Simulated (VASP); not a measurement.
These are PBE GGA, VASP's PBE PAW potentials (set 64) (plane waves; VASP 6.6.1) values and carry that method's errors.

A VASP calculation is set up with these files.

**INCAR**
```
# general
SYSTEM =Ni3Al
PREC   =Accurate
ENCUT  =400
LREAL  =.FALSE.
LASPH  =.TRUE.

# electronic loop
EDIFF  =1E-6
NELM   =100
ALGO   =Normal
LMAXMIX=4

# smearing
ISMEAR =0
SIGMA  =0.05

# functional
GGA    =PE

# spin
ISPIN  =2
MAGMOM =4*0.0

# ions
ISIF   =2

# output
LWAVE  =.FALSE.
LCHARG =.FALSE.
LORBIT =11
```

### KPOINTS
```
Regular mesh
0
Gamma
 10 10 10
```

**POSCAR**
```
Ni3Al
1
    3.5640942717     0.0000000000     0.0000000000
    0.0000000000     3.5640942717     0.0000000000
   -0.0000000000     0.0000000000     3.5640942717
Al Ni
1 3
Direct
  0.0000000000   0.0000000000   0.0000000000
  0.0000000000   0.5000000000   0.5000000000
  0.5000000000   0.0000000000   0.5000000000
  0.5000000000   0.5000000000   0.0000000000
```

POTCAR, in this order: Al Ni (PBE.64 set). Program: vasp_std.

Output of the run:

File OUTCAR:
```
 ion  position               nearest neighbor table
   1  0.000  0.000  0.000-   2 2.52   3 2.52   4 2.52   2 2.52   3 2.52   2 2.52   4 2.52   2 2.52
                             3 2.52   4 2.52   3 2.52   4 2.52
   2  0.000  0.500  0.500-   1 2.52   3 2.52   4 2.52   1 2.52   4 2.52   1 2.52   3 2.52   1 2.52
                             3 2.52   4 2.52   4 2.52   3 2.52
   3  0.500  0.000  0.500-   1 2.52   2 2.52   4 2.52   1 2.52   4 2.52   2 2.52   4 2.52   4 2.52
                             1 2.52   2 2.52   1 2.52   2 2.52
   4  0.500  0.500  0.000-   1 2.52   2 2.52   3 2.52   2 2.52   3 2.52   1 2.52   3 2.52   3 2.52
                             1 2.52   2 2.52   2 2.52   1 2.52
  LATTYP: Found a simple cubic cell.
 ALAT       =     3.5640942717
 Subroutine PRICEL returns:
 Original cell was already a primitive cell.
 Subroutine GETGRP returns: Found 48 space group operations
The static configuration has the point symmetry O_h .
The dynamic configuration has the point symmetry O_h .
The overall configuration has the point symmetry O_h .
 Subroutine INISYM returns: Found 48 space group operations
 Subroutine IBZKPT returns following result:
 Found     56 irreducible k-points:

 Following reciprocal coordinates:
            Coordinates               Weight
  0.000000  0.000000  0.000000      1.000000
  0.100000  0.000000  0.000000      6.000000
...
```

OSZICAR:
```
       N       E                     dE             d eps       ncg     rms          rms(c)
DAV:   1     0.169838433653E+03    0.16984E+03   -0.12158E+04  4504   0.171E+03
DAV:   2    -0.167086033561E+02   -0.18655E+03   -0.18008E+03  4484   0.342E+02
DAV:   3    -0.258749347794E+02   -0.91663E+01   -0.83543E+01  4860   0.992E+01
DAV:   4    -0.261027934709E+02   -0.22786E+00   -0.22515E+00  5108   0.145E+01
DAV:   5    -0.261098096051E+02   -0.70161E-02   -0.70123E-02  5384   0.236E+00    0.194E+01
DAV:   6    -0.272371380840E+02   -0.11273E+01   -0.76312E+01  5020   0.142E+02    0.212E+01
DAV:   7    -0.219224687775E+02    0.53147E+01   -0.21892E+01  4936   0.759E+01    0.235E+00
DAV:   8    -0.219090665883E+02    0.13402E-01   -0.47781E-01  4840   0.570E+00    0.142E+00
DAV:   9    -0.218839514089E+02    0.25115E-01   -0.48934E-02  5828   0.317E+00    0.224E-01
DAV:  10    -0.218830983050E+02    0.85310E-03   -0.18169E-03  4984   0.545E-01    0.124E-01
DAV:  11    -0.218830382865E+02    0.60019E-04   -0.32848E-04  6124   0.243E-01    0.469E-02
DAV:  12    -0.218830337690E+02    0.45174E-05   -0.17769E-05  5348   0.541E-02    0.132E-02
DAV:  13    -0.218830309781E+02    0.27909E-05   -0.32079E-06  4376   0.186E-02    0.490E-03
DAV:  14    -0.218830309347E+02    0.43397E-07   -0.12284E-06  2716   0.862E-03
   1 F= -.21883031E+02 E0= -.21879439E+02  d E =-.718412E-02  mag=     0.0009
```

File OUTCAR:
```
------------------------ aborting loop because EDIFF is reached ----------------------------------------
  FORCE on cell =-STRESS in cart. coord.  units (eV):
  Direction    XX          YY          ZZ          XY          YZ          ZX
  --------------------------------------------------------------------------------------
  Total       -0.0829915     -0.0829915     -0.0829915      0.0000000      0.0000000      0.0000000
  in kB       -2.9369492     -2.9369492     -2.9369492      0.0000000      0.0000000      0.0000000
  external PRESSURE =      -2.9369492 kB  Pullay stress =       0.0000000 kB
  volume of cell :       45.27
      direct lattice vectors                 reciprocal lattice vectors
     3.564094272  0.000000000  0.000000000     0.280576192  0.000000000  0.000000000
     0.000000000  3.564094272  0.000000000     0.000000000  0.280576192  0.000000000
     0.000000000  0.000000000  3.564094272     0.000000000  0.000000000  0.280576192
 POSITION                                       TOTAL-FORCE (eV/Angst)
 -----------------------------------------------------------------------------------
      0.00000      0.00000      0.00000         0.000000      0.000000      0.000000
      0.00000      1.78205      1.78205         0.000000      0.000000      0.000000
      1.78205      0.00000      1.78205         0.000000      0.000000      0.000000
      1.78205      1.78205      0.00000         0.000000      0.000000      0.000000
 -----------------------------------------------------------------------------------
    total drift:                                0.000000     -0.000000     -0.000000
  FREE ENERGIE OF THE ION-ELECTRON SYSTEM (eV)
  ---------------------------------------------------
  free  energy   TOTEN  =       -21.8830309347 eV

  energy  without entropy=      -21.8758468099  energy(sigma->0) =      -21.87943887

 total charge

# of ion       s       p       d       tot
------------------------------------------
    1        0.407   0.391   0.000   0.799
    2        0.492   0.513   8.378   9.382
    3        0.492   0.513   8.378   9.382
    4        0.492   0.513   8.378   9.382
--------------------------------------------------
tot          1.882   1.929  25.133  28.944

 magnetization (x)

# of ion       s       p       d       tot
------------------------------------------
    1        0.000  -0.000   0.000  -0.000
    2       -0.000  -0.000   0.000   0.000
    3       -0.000  -0.000   0.000   0.000
    4       -0.000  -0.000   0.000   0.000
--------------------------------------------------
tot         -0.000  -0.000   0.001   0.001
```
(Selected blocks of OUTCAR.)

The compound is Ni3Al in the L1_2 structure. It was relaxed first. All starting moments are zero, so this run stays on the non-magnetic solution; PBE's ground state of Ni3Al is a weak ferromagnet, which needs non-zero starting moments to be found.
